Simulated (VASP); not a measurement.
VASP runs on Ir (fcc) share one base input (LDA (Ceperley-Alder, Perdew-Zunger), plane waves, VASP's LDA PAW potentials (set 64)) and change the settings named in each case.

**INCAR**
```
ALGO = Normal
EDIFF = 1E-7
ENCUT = 550
ISIF = 2
ISMEAR = 1
LASPH = .True.
LCHARG = .False.
LMAXMIX = 6
LREAL = .False.
LWAVE = .False.
NELM = 100
PREC = Accurate
SIGMA = 0.1
SYSTEM = Ir
```

File KPOINTS:
```
kpoints
0
G
14 14 14
0 0 0
```

**POSCAR**
```
Ir
1.920
  0.0000000000   1.0000000000   1.0000000000
  1.0000000000   0.0000000000   1.0000000000
  1.0000000000   1.0000000000   0.0000000000
Ir
1
Cart
  0.0000000000   0.0000000000   0.0000000000
```

POTCAR, in this order: Ir (LDA.64 set). Program: vasp_std.

| change | electronic steps |
|---|---|
| base run | 11 |
| NBANDS = 6, NEDOS = 601 | 12 |
| NBANDS = 7, NEDOS = 601 | 12 |
| NBANDS = 9, NEDOS = 601 | 12 |
| NBANDS = 13, NEDOS = 601 | 12 |
| NBANDS = 21, NEDOS = 601 | 12 |
| NBANDS = 37, NEDOS = 601 | 12 |
| NBANDS = 69, NEDOS = 601 | 12 |
| NBANDS = 133, NEDOS = 601 | 11 |

The compound is Ir in the fcc structure. The cell was not relaxed at this level.
